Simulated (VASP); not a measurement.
Computed with PBEsol GGA, VASP's PBE PAW potentials (set 64) (plane waves; VASP 6.6.1).

VASP ran on this input.

**INCAR**
```
SYSTEM = Mg2Si
PREC = Accurate
ENCUT = 400
EDIFF = 1E-7
NELM = 100
ALGO = Normal
LREAL = .FALSE.
LASPH = .TRUE.
ISMEAR = 0
SIGMA = 0.01
GGA = PS
LWAVE = .FALSE.
LCHARG = .FALSE.
LOPTICS = .TRUE.
NBANDS = 24
NEDOS = 1001
CSHIFT = 0.1
```

**POSCAR**
```
Mg2Si
1
    0.0000000000     3.1615075824     3.1615075824
    3.1615075824     0.0000000000     3.1615075824
    3.1615075824     3.1615075824     0.0000000000
Si Mg
1 2
Direct
  0.0000000000   0.0000000000   0.0000000000
  0.2500000000   0.2500000000   0.2500000000
  0.7500000000   0.7500000000   0.7500000000
```

**KPOINTS**
```
K-points
0
G
 14 14 14
0 0 0
```

POTCAR, in this order: Si Mg (PBE.64 set). Program: vasp_std.

What VASP printed:

### OSZICAR
```
       N       E                     dE             d eps       ncg     rms          rms(c)
DAV:   1     0.372077985753E+01    0.37208E+01   -0.21286E+03  4992   0.195E+02
DAV:   2    -0.985598132160E+01   -0.13577E+02   -0.13049E+02  6312   0.454E+01
DAV:   3    -0.102169660385E+02   -0.36098E+00   -0.35931E+00  6472   0.526E+00
DAV:   4    -0.102187337099E+02   -0.17677E-02   -0.17676E-02  5712   0.433E-01
DAV:   5    -0.102187495237E+02   -0.15814E-04   -0.15814E-04  6560   0.400E-02    0.351E+00
DAV:   6    -0.974812893920E+01    0.47062E+00   -0.55312E-01  6120   0.147E+00    0.197E+00
DAV:   7    -0.967589722910E+01    0.72232E-01   -0.21015E-01  6392   0.959E-01    0.820E-01
DAV:   8    -0.967289563787E+01    0.30016E-02   -0.89559E-03  5592   0.258E-01    0.200E-01
DAV:   9    -0.967285621624E+01    0.39422E-04   -0.13097E-04  6352   0.320E-02    0.144E-01
DAV:  10    -0.967287078462E+01   -0.14568E-04   -0.63581E-05  6016   0.180E-02    0.794E-02
DAV:  11    -0.967286475900E+01    0.60256E-05   -0.78309E-06  5960   0.648E-03    0.192E-02
DAV:  12    -0.967286439853E+01    0.36047E-06   -0.78146E-07  6192   0.204E-03    0.567E-03
DAV:  13    -0.967286424273E+01    0.15580E-06   -0.35082E-08  3920   0.530E-04    0.233E-03
DAV:  14    -0.967286424741E+01   -0.46803E-08   -0.32398E-09  3224   0.155E-04
   1 F= -.96728642E+01 E0= -.96728642E+01  d E =-.123774E-16
 imaginary and real dielectric function
```

File OUTCAR:
```
------------------------ aborting loop because EDIFF is reached ----------------------------------------
  FORCE on cell =-STRESS in cart. coord.  units (eV):
  Direction    XX          YY          ZZ          XY          YZ          ZX
  --------------------------------------------------------------------------------------
  Total        0.0224765      0.0224765      0.0224765      0.0000000      0.0000000      0.0000000
  in kB        0.5698059      0.5698059      0.5698059      0.0000000      0.0000000      0.0000000
  external PRESSURE =       0.5698059 kB  Pullay stress =       0.0000000 kB
  volume of cell :       63.20
      direct lattice vectors                 reciprocal lattice vectors
     0.000000000  3.161507582  3.161507582    -0.158152396  0.158152396  0.158152396
     3.161507582  0.000000000  3.161507582     0.158152396 -0.158152396  0.158152396
     3.161507582  3.161507582  0.000000000     0.158152396  0.158152396 -0.158152396
  FREE ENERGIE OF THE ION-ELECTRON SYSTEM (eV)
  ---------------------------------------------------
  free  energy   TOTEN  =        -9.6728642474 eV

  energy  without entropy=       -9.6728642474  energy(sigma->0) =       -9.67286425

 plasma frequency squared (from intraband transitions) (eV^2)
  --------------------------------------------------------------------------------------
       0.000       0.000      -0.000
       0.000       0.000       0.000
      -0.000       0.000       0.000

 plasma frequency squared (from interband transitions, int dw w eps(2)(w)) (eV^2)
  --------------------------------------------------------------------------------------
     161.345       0.000       0.000       0.000       0.000      -0.000
       0.000      -0.000     161.345       0.000       0.000      -0.000
       0.000       0.000       0.000       0.000     161.345       0.000
```
(Selected blocks of OUTCAR.)

The structure comes from a measured Mg2Si entry (Fm-3m) of the Crystallography Open Database, whose conditions weren't checked. It was relaxed first.
